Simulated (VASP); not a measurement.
Wanted: the native input for a VASP 6.6.1 run.

| Property | Result |
| --- | --- |
| Task | single point |
| Functional | PBE |
| Dispersion | D3(BJ) |
| Potentials or basis | VASP PAW PBE potentials, release 64 (Y_sv, N, F) |
| Cutoff | 520 eV |
| k mesh | 12 × 12 × 1 |
| Occupations | gaussian, width 0.1 eV |
| Spin | no spin polarisation |
| Dipole correction | yes |
| Further INCAR settings | ALGO = Fast; EDIFF = 1e-07; NBANDS = 28 |

The structure of Y2NF2 lies in POSCAR:

```
Y2NF2
1.0
    3.3843414132      0.0000000000      0.0000000000
   -1.6921707066      2.9309256389      0.0000000000
    0.0000000000      0.0000000000     34.0000000000
Y N F
2 1 2
Direct
    0.3333333333      0.6666666667      0.5405304876
    0.6666666667      0.3333333333      0.4594695124
    0.0000000000      0.0000000000      0.5000000000
    0.0000000000      0.0000000000      0.5799225122
    0.0000000000      0.0000000000      0.4200774878
```

The cell was built by a generator and needn't be a form met in nature.

These files were run (other wordings do the same):

INCAR

```
PREC = Accurate ; ENCUT = 520
EDIFF = 1E-7 ; ISMEAR = 0
SIGMA = 0.1 ; LREAL = False
LASPH = True ; NELM = 100
ALGO = Fast ; ISIF = 2
LWAVE = False ; LCHARG = False
LDIPOL = True ; IDIPOL = 3
DIPOL = 0.5 0.5 0.500 ; GGA = PE
IVDW = 12 ; NBANDS = 28
```

KPOINTS

```
Automatic mesh
0
Gamma
  12 12 1
```

Potentials or basis: VASP PAW PBE potentials, release 64 (Y_sv, N, F).

Command:

```sh
$ cat potpaw_PBE.64/Y_sv/POTCAR potpaw_PBE.64/N/POTCAR potpaw_PBE.64/F/POTCAR > POTCAR
$ mpirun -np 1 vasp_std > vasp.out
```

It gave:

| Quantity | Value |
| --- | --- |
| Largest force | 0.009 eV/Å |
| Band gap on the k mesh | none (metal or under the smearing width) |
| Dispersion energy per atom | -0.166 eV |

Caveat: an odd number of electrons without spin polarisation forces a metal; a magnetic or distorted state may lie lower.

It took 6.2 min on 1 thread of Intel(R) Xeon(R) Platinum 8488C (Sapphire Rapids), with other jobs on the host, peak memory 0.58 GiB.
